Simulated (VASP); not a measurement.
Input:

```
CELL_PARAMETERS angstrom
      4.07800     0.00000     0.00000
      0.00000     4.07800     0.00000
      0.00000     0.00000     6.55700
ATOMIC_POSITIONS crystal
  Mn 0.00000 0.00000 0.00000
  Mn 0.50000 0.50000 0.00000
  Mn 0.50000 0.00000 0.28970
  Mn 0.00000 0.50000 0.71030
  Sb 0.50000 0.00000 0.72070
  Sb 0.00000 0.50000 0.27930
```
Starting moments (μB, in the order of the record's atoms Mn Mn Mn Mn Sb Sb): 4.0 4.0 4.0 4.0 0.0 0.0.

These are PBEsol GGA, VASP's PBE PAW potentials (set 64) (plane waves; VASP) values and carry that method's errors. Run with 300 eV cut-off, 3×3×2 Γ-centred mesh, Gaussian smearing of 0.10 eV, potentials Mn_pv Sb.

At this cut-off the stress carries a Pulay error, which pulls relaxed volumes low. The moments were started parallel, and other spin orders were not tried in this run. Unless said otherwise, spin-orbit coupling is left out, though it shifts the bands of the heavy elements here.

Problem. Estimate the cell moment, energy per atom (σ→0), pressure, band gap (on the k-mesh) with the smallest direct gap where there is one.

Solution. 
- band gap (on the k-mesh) = none (metal, semimetal or under 0.01 eV)
- cell moment = 13.27 μB
- energy per atom (σ→0) = -7.752 eV/atom
- pressure = -7.84 GPa

Problem. Give the moment on each site (PAW-sphere projection).

Solution. 
```csv
site,moment (μB)
Mn1,2.88
Mn2,2.88
Mn3,3.62
Mn4,3.62
Sb5,-0.09
Sb6,-0.09
```

The absolute energy has meaning only against runs of the same code, potentials and settings.

The structure comes from a measured Mn2Sb entry (P4/nmm) of the Crystallography Open Database, whose conditions weren't checked. The cell was not relaxed at this level. The k-mesh is coarse (spacing up to 0.51 per Å, 2π included), so the numbers may not be converged in it.
